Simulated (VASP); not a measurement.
These are LDA (Ceperley-Alder, Perdew-Zunger), VASP's LDA PAW potentials (set 64) (plane waves; VASP 6.6.1) values and carry that method's errors. Each cell was relaxed at this level, without spin-orbit coupling.

**Question.** Which of these comes out without a gap?
A) PbI2, P-3m1 (164)
B) ZrC, Fm-3m (225)
C) SrO, Fm-3m (225)
D) Li2Se, Fm-3m (225)

**Answer.** B, ZrC, Fm-3m (225). The others have gaps of 1.91 eV (PbI2, P-3m1 (164)), 3.07 eV (SrO, Fm-3m (225)), 2.74 eV (Li2Se, Fm-3m (225)).
